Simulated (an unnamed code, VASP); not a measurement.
**KCeS2: VASP beside the unnamed code**

One calculation is typed for both programs; each brings its own data sets and cutoff. How far apart do they land? The cell is a member of a volume series, scaled by 1.02 from a relaxed one, so a pressure remains.

Calculated with the unnamed code; plane waves, with VASP 6.6.1 beside it; single point at PBEsol, DFT+U.

In doubt: a part-filled 4f shell, where there is one, can sit in one of many states, so energies may not be the lowest and differences between runs may mislead; derivatives with an open 4f shell can jump between states, which bears on forces and vibrations.

## 1. The structure

It takes space group R-3m (No. 166, trigonal). The conventional cell has a = 4.236 Å, b = 4.236 Å, c = 21.919 Å, α = 90.00°, β = 90.00°, γ = 120.00°. K has 6 S at 3.23 Å nearest. Nearest to Ce lie 6 S at 2.89 Å. Nearest to S lie 3 Ce at 2.89 Å and 3 K at 3.23 Å. Farther neighbours and most contacts between anions are not listed.

As a file:

```cif
data_structure
_symmetry_space_group_name_H-M 'R-3m:H'
_symmetry_Int_Tables_number 166
_cell_length_a 4.2361
_cell_length_b 4.2361
_cell_length_c 21.9192
_cell_angle_alpha 90.000
_cell_angle_beta 90.000
_cell_angle_gamma 120.000
_cell_volume 340.63
loop_
_atom_site_label
_atom_site_type_symbol
_atom_site_symmetry_multiplicity
_atom_site_Wyckoff_symbol
_atom_site_fract_x
_atom_site_fract_y
_atom_site_fract_z
_atom_site_occupancy
K1 K 3 b 0.66667 0.33333 0.83333 1
Ce1 Ce 3 a 0.00000 0.00000 0.00000 1
S1 S 6 c 0.33333 0.66667 0.92963 1
```

## 2. The unnamed code: single point, PBEsol, DFT+U, volume scaled by 1.02

The unnamed code runs on its default PAW (the set named soft_2) files.

A single point gives forces, pressure and levels at one fixed geometry, so differences don't come from the geometry; what else differs is listed under the comparison.

File input.yaml:

```yaml
crystal:
  lattice:
    - [2.1180404405, 1.2228512185, 7.306395928]
    - [-2.1180404405, 1.2228512185, 7.306395928]
    - [0.0, -2.445702437, 7.306395928]
  atoms:
    - { symbol: K, position: [0.5, 0.5, 0.5] }
    - { symbol: Ce, position: [0.0, 0.0, 0.0], spin: 0.992 }
    - { symbol: S, position: [0.2629669045, 0.2629669045, 0.2629669045], spin: -0.01 }
    - { symbol: S, position: [0.7370330955, 0.7370330955, 0.7370330955], spin: -0.01 }
hamiltonian:
  xc: pbesol
  pseudopotentials: { kind: paw }
  hubbard: { sites: [{ species: Ce, l: f, u_eff: 6.0 }] }
magnetization:
  spin_polarized: true
kpoints:
  mp_grid: { grid: [7, 7, 7] }
scf:
  occupations: { method: gaussian, width: 0.05 }
  n_extra_bands: 7
output:
  forces: true
  stress: true
  eigenvalues: true
  write_density: true
  write_potential: true
  elf: true
  volumetric_format: npy
```

Command:

```sh
> dft run input.yaml --threads 2 --pin off --max-ram 4608MiB --backend cpu --events-out ev --progress --plain --runs-dir out
```

Numbers of over 12 decimals in the logs are rounded to 6 here.

Output:

```text
basis.fft_grid_basis auto: the FFT boxes are laid along the combinations [[1, -1, 0], [0, 1, 0], [0, -1, 1]] of the cell's own vectors, 4.236, 7.705 and 4.236 Å long. The dense box has 30×54×30 points. Along the cell's own vectors, as sized, it would have 54×54×54, 3.24 times as many. Of the 12 symmetry operations that the crystal satisfies within crystal.symmetry.tolerance (time reversal apart; of a slab, those that [...]
K: projections on atomic orbitals take those of the free atom [Ne] 3s2 3p6 4s1, of charge +0.00 (hamiltonian.pseudopotentials.projection_atoms); the dataset's partial waves leave at most 2.3e-7 of an orbital's norm unspanned inside its sphere
Ce: projections on atomic orbitals take those of the free atom [Kr 4d10] 4f1 5s2 5p6 5d1 6s2, of charge +0.00 (hamiltonian.pseudopotentials.projection_atoms); the dataset's partial waves leave at most 1.4e-5 of an orbital's norm unspanned inside its sphere
S: projections on atomic orbitals take those of the free atom [Ne] 3s2 3p4, of charge +0.00 (hamiltonian.pseudopotentials.projection_atoms); the dataset's partial waves leave at most 1.6e-7 of an orbital's norm unspanned inside its sphere
scf.n_extra_bands = 7 over 17 filled bands (N_el = 33.0): the run solves 24 bands
Engine: dft, aarch64-unknown-linux-gnu
Pseudopotentials: kind: paw
Pseudopotential: K, paw, valence charge 9, recommended cutoff 420 eV (normal), K.paw
Pseudopotential: Ce, paw, valence charge 12, recommended cutoff 420 eV (normal), Ce.paw
Pseudopotential: S, paw, valence charge 6, recommended cutoff 420 eV (normal), S.paw
Functional definition: PBEsol
  exchange = pbesol_x
  correlation = pbesol_c
Crystal: 4 atoms, lattice volume = 113.544 Å³
Basis set: ecut = 420 eV, 2209 PW (Γ), FFT grids on a1−a2, a2, −a2+a3, exchange–correlation on 60×108×60 points (8 copies of the dense FFT grid, shifted against one another)
Bands: 32, of which v1, the nominal top of the filled ones, is band 17 counted from 1 (16 counted from 0)
Symmetry: 12 space group operations
Space group: R-3m (ITA 166), of the structure as read, at distance tolerance 4.8e-5 Å
Magnetic group: BNS 166.97 (UNI 1327), of the structure as read, at distance tolerance 4.8e-5 Å
k-points: 44 of 343
Non-local potential: K, projectors of the file, l = 0: 3, l = 1: 2, l = 2: 2
Non-local potential: Ce, projectors of the file, l = 0: 3, l = 1: 2, l = 2: 2, l = 3: 3
Non-local potential: S, projectors of the file, l = 0: 2, l = 1: 2, l = 2: 2
PAW form: soft (Blöchl's): semilocal exchange-correlation on the pseudo side does not see the compensation charge
PAW frozen core: K, regenerated for the run's functional, and the local potential with it (the file was generated under x = pbe(κ = 0.804, μ = 0.219515), c = pbe(β = 0.066725))
PAW frozen core: Ce, regenerated for the run's functional, and the local potential with it (the file was generated under x = pbe(κ = 0.804, μ = 0.219515), c = pbe(β = 0.066725))
PAW frozen core: S, regenerated for the run's functional, and the local potential with it (the file was generated under x = pbe(κ = 0.804, μ = 0.219515), c = pbe(β = 0.066725))
PAW one-centre angular grid: K, 110 points (default); XC on 64 Gauss nodes
PAW one-centre angular grid: Ce, 590 points (default); XC on 64 Gauss nodes
PAW one-centre angular grid: S, 110 points (default); XC on 64 Gauss nodes
Initial density: superposition of atomic densities (chi_scale 0.1, normalization cell, long waves kept (reshape's long-wave potential 0.05 eV rms))
Starting moments: Σ|m| = 0.02 μB on 2 of 4 sites
Initial wavefunctions: pseudopotential atomic-orbital guess
Functional: x = pbesol(κ = 0.804, μ = 0.123457), c = pbesol(β = 0.046)
SCF iter   1: F=—  HF=-9777.998172 eV  |F-HF|=—  |Δ(HF+E_count)|=         —  Δρ=5.78e-2 (↑2.16e-2 ↓5.78e-2)  dr2=2.75e0  dr2_m=5.36e-1  M=1.000 μB ∫|m|=1.026 μB  β_m=0.30  ethr=3.10e-3  ⟨swp⟩=6.2  Hψ=14418  notcnv=0  defer=45
preconditioner: auto → Kerker (q_TF=auto, 2.220 Å⁻¹)  [metal: Δε(μ)=0.004 eV  Ē_g=13.812 eV  σ=0.050 eV  W_gap=0.04  n_scr=22 (ndim 8)  ℏωp=18.8 eV  f_vac=0.001  D(μ)=10.22/eV (n_scr^D=128)]
spin=Collinear: Kerker preconditioning applied to the charge; magnetization (m = ρ↑ − ρ↓) channel mixes plain (no charge-response kernel on spin).
SCF iter   2: F=—  HF=-9777.460979 eV  |F-HF|=—  |Δ(HF+E_count)|=   5.37e-1  Δρ=4.13e-2 (↑1.53e-2 ↓4.13e-2)  dr2=1.47e0  dr2_m=2.85e-1  M=1.000 μB ∫|m|=1.025 μB  β_m=0.65  ethr=3.10e-3  ⟨swp⟩=3.1  Hψ=5785  notcnv=0
SCF iter   3: F=—  HF=-9777.036433 eV  |F-HF|=—  |Δ(HF+E_count)|=   4.25e-1  Δρ=3.06e-3 (↑3.06e-3 ↓2.86e-3)  dr2=8.90e-2  dr2_m=1.19e-4  M=1.000 μB ∫|m|=1.022 μB  β_m=0.82  ethr=3.10e-3  ⟨swp⟩=4.1  Hψ=7840  notcnv=0  defer=1
SCF iter   4: F=—  HF=-9777.047899 eV  |F-HF|=—  |Δ(HF+E_count)|=   1.15e-2  Δρ=1.22e-3 (↑1.22e-3 ↓9.79e-4)  dr2=1.32e-2  dr2_m=9.42e-5  M=1.000 μB ∫|m|=1.034 μB  β_m=0.91  ethr=2.70e-4  ⟨swp⟩=3.2  Hψ=5751  notcnv=0
SCF iter   5: F=—  HF=-9777.049670 eV  |F-HF|=—  |Δ(HF+E_count)|=   1.77e-3  Δρ=4.20e-4 (↑3.75e-4 ↓4.20e-4)  dr2=1.50e-3  dr2_m=7.28e-6  M=1.000 μB ∫|m|=1.042 μB  β_m=0.95  ethr=3.99e-5  ⟨swp⟩=2.1  Hψ=5213  notcnv=0
SCF iter   6: F=—  HF=-9777.050258 eV  |F-HF|=—  |Δ(HF+E_count)|=   5.88e-4  Δρ=1.40e-4 (↑1.40e-4 ↓1.14e-4)  dr2=1.37e-4  dr2_m=5.90e-7  M=1.000 μB ∫|m|=1.047 μB  β_m=0.98  ethr=4.54e-6  ⟨swp⟩=2.6  Hψ=4667  notcnv=0
SCF iter   7: F=—  HF=-9777.050286 eV  |F-HF|=—  |Δ(HF+E_count)|=   2.83e-5  Δρ=4.07e-5 (↑3.58e-5 ↓4.07e-5)  dr2=1.59e-5  dr2_m=1.16e-7  M=1.000 μB ∫|m|=1.048 μB  β_m=0.99  ethr=4.16e-7  ⟨swp⟩=2.3  Hψ=4326  notcnv=0
Bands: 24, of which v1, the nominal top of the filled ones, is band 17 counted from 1 (16 counted from 0)
Initial density: handed on by an earlier stage of this run
Starting moments: Σ|m| = 0.02 μB on 2 of 4 sites; this step starts from the density that it was given
SCF iter   1: F=—  HF=-9777.092203 eV  |F-HF|=—  |Δ(HF+E_count)|=         —  Δρ=1.26e-2 (↑1.26e-2 ↓2.25e-4)  dr2=3.79e-2  dr2_m=4.26e-2  M=1.000 μB ∫|m|=1.092 μB  ethr=3.03e-6  ⟨swp⟩=8.8  Hψ=13740  notcnv=0
iteration 1: the SCF starts in the orbital order of the open f shells that the search before it chose, by its bands or by converging an SCF in each of two, with that order's moments; no other order was found more than 0.2 meV higher (one found slightly lower counts as degenerate)
preconditioner: auto → Resta (q_TF=auto, 2.220 Å⁻¹)  ε∞=3.8  [insulator: Δε(μ)=1.553 eV  Ē_g=11.255 eV  σ=0.050 eV  W_gap=1.00  n_scr=22 (ndim 8)  ℏωp=18.8 eV  f_vac=0.028  D(μ)=0.00/eV (n_scr^D=0)  ε∞_Penn≈3.8]
spin=Collinear: Resta preconditioning applied to the charge; magnetization (m = ρ↑ − ρ↓) channel mixes plain (no charge-response kernel on spin).
SCF iter   2: F=—  HF=-9777.098803 eV  |F-HF|=—  |Δ(HF+E_count)|=   6.60e-3  Δρ=9.23e-4 (↑7.12e-4 ↓9.23e-4)  dr2=2.78e-3  dr2_m=2.15e-4  M=1.000 μB ∫|m|=1.089 μB  β_m=0.30  ethr=3.03e-6  ⟨swp⟩=4.6  Hψ=7199  notcnv=0
SCF iter   3: F=—  HF=-9777.098323 eV  |F-HF|=—  |Δ(HF+E_count)|=   4.81e-4  Δρ=6.38e-4 (↑4.09e-4 ↓6.38e-4)  dr2=7.78e-4  dr2_m=1.17e-4  M=1.000 μB ∫|m|=1.089 μB  β_m=0.48  ethr=3.03e-6  ⟨swp⟩=2.2  Hψ=3281  notcnv=0
SCF iter   4: F=—  HF=-9777.098231 eV  |F-HF|=—  |Δ(HF+E_count)|=   9.15e-5  Δρ=2.15e-4 (↑7.54e-5 ↓2.15e-4)  dr2=2.09e-5  dr2_m=1.50e-5  M=1.000 μB ∫|m|=1.089 μB  β_m=0.69  ethr=2.36e-6  ⟨swp⟩=2.1  Hψ=3002  notcnv=0
SCF iter   5: F=—  HF=-9777.098250 eV  |F-HF|=—  |Δ(HF+E_count)|=   1.87e-5  Δρ=2.26e-5 (↑1.79e-5 ↓2.26e-5)  dr2=4.25e-7  dr2_m=3.18e-7  M=1.000 μB ∫|m|=1.088 μB  β_m=0.78  ethr=6.34e-8  ⟨swp⟩=2.0  Hψ=3490  notcnv=0
SCF iter   6: F=—  HF=-9777.098251 eV  |F-HF|=—  |Δ(HF+E_count)|=   1.01e-6  Δρ=7.36e-6 (↑7.36e-6 ↓4.46e-6)  dr2=3.87e-8  dr2_m=2.04e-8  M=1.000 μB ∫|m|=1.088 μB  β_m=0.89  ethr=3.03e-10  ⟨swp⟩=12.5  Hψ=16843  notcnv=0
SCF iter   7: F=—  HF=-9777.098251 eV  |F-HF|=—  |Δ(HF+E_count)|=   5.32e-7  Δρ=4.68e-6 (↑4.68e-6 ↓1.82e-6)  dr2=8.50e-9  dr2_m=8.64e-9  M=1.000 μB ∫|m|=1.088 μB  β_m=0.95  ethr=1.17e-10  ⟨swp⟩=9.4  Hψ=14243  notcnv=0
SCF iter   8: F=-9777.098252 eV  HF=-9777.098252 eV  |F-HF|=1.10e-8  |Δ(HF+E_count)|=   5.05e-7  Δρ=2.28e-6 (↑2.28e-6 ↓1.55e-6)  dr2=1.38e-8  dr2_m=1.84e-9  M=1.000 μB ∫|m|=1.088 μB  ethr=2.58e-11  ⟨swp⟩=10.3  Hψ=15080  notcnv=0
SCF 1 converged in 8 iterations: F = -9777.098252 eV  dr2 = 1.38e-8
  greatest PAW one-centre occupation: 0.987 electrons in one spin orbital (limit 2), on the K atom at site 0 (counted from 0), in its partial waves of l = 0
SCF converged after 15 iterations (7 of them in the search for the orbital order of the open f shells)
Magnetization: 1.0000 μB (17.0000 up, 16.0000 down)
Absolute magnetization: 1.0688 μB (∫|ρ↑−ρ↓|, with the PAW one-centre terms)
Spin contamination: 0.0011 ħ² per cell (⟨S²⟩ above its minimum at these occupations)
Per-site moments (μB) at R_I (Å): [(-0.0005893, 1.332639), (0.976376, 1.192716), (-0.011877, 1.192716), (-0.011877, 1.192716)]
Free energy (F): -9777.098252 eV
Harris-Foulkes:  -9777.098252 eV  (|F-HF|=1.10e-8)
Internal energy: -9777.098252 eV  (E = F + TS)
E sigma→0 (E₀):  -9777.098252 eV
Fermi energy:    6.596990 eV
--- Per-component energies (eV) ---
  E_band       = -167.796210
  E_kinetic    = 834.934941
  E_local      = -1360.520763  (includes V_loc(G=0)·N_el)
  E_nonlocal   = 34.346861
  E_hartree    = 458.621245
  E_xc         = -546.786554
  E_vxc        = -584.607513  (∫ρ·V_xc dr)
  E_hubbard    = 0.315536  (on-site DFT+U / exact-exchange correction)
  E_vhub       = -2.676469  (the Hubbard potential's part of the band-sum identity)
  E_paw        = -7320.862333  (= ΣΔE_a)
  E_vpaw       = -6.517130  (= ΣTr[D̂ρ^β])
  E_aug_tail   = 0.000000  (compensation charges beyond the density's cutoff)
  E_ewald      = -1877.605263
  E_core_change = 0.458079  (= ΣΔE_core)
  E_smearing   = -0.000000  (= −TS)
  E_closure    = 0.000000  (closes the sum)
  Σ components = -9777.098252   (vs F -9777.098252, Δ=0.00e0)
--- Forces (eV/Å), atoms counted from 1 ---
  atom   1  K      0.00000000     0.00000000    -0.00000000
  atom   2  Ce     0.00000000     0.00000000    -0.00000000
  atom   3  S      0.00000000     0.00000000     0.14630991
  atom   4  S      0.00000000    -0.00000000    -0.14630991
  max |Σ_I F_I| component: 1.11e-16 eV/Å
--- Stress (GPa, compression-positive) ---
       -1.253480       0.000000       0.000000
        0.000000      -1.253480       0.000000
        0.000000       0.000000      -1.061978
  P = ⅓ Tr σ = -1.1896 GPa (-11.896 kbar)
--- Band table (eV; the first three rows and the last of 88) ---
  k-point 0 ↑: bands = [... 13 lower, 3.9271, 5.2608, 5.4415, 5.4415, 8.8187, 8.8187, 9.2665, 9.3280, ... 3 higher]
  k-point 1 ↑: bands = [... 13 lower, 4.0043, 4.8396, 5.2813, 5.3026, 8.6890, 9.1364, 9.4344, 9.8034, ... 3 higher]
  k-point 2 ↑: bands = [... 13 lower, 4.1271, 4.2207, 5.0621, 5.1760, 8.3948, 9.6628, 9.7256, 9.9348, ... 3 higher]
  k-point 43 ↓: bands = [... 13 lower, 4.8904, 4.9861, 5.2273, 8.7137, 9.3827, 9.5611, 10.1915, 10.6630, ... 3 higher]
Occupation matrices written to <dir>
```

The job ended after 39 s (2 threads of Arm Neoverse V2, shared host; peak memory 0.58 GiB).

The column dr2 measures how far the density is from self-consistency, as an energy; F and HF (Harris–Foulkes) agree once it is small.

The run ends at a pressure of -1.19 GPa, with forces up to 0.15 eV/Å.

[end of part 1 of 3]

[Lines on the potential files, build, host, timing and source positions are cut from VASP's logs without a mark.]

[Logs are printed without paths, hosts, clocks, repeated set-up lines and the standing remarks that a program may print on its own settings, such as how far it seeks lower states.]

[Hosts, paths, dates, database ids (printed as entryN), source tags and the programs' standing remarks are cut or masked in the printed files.]
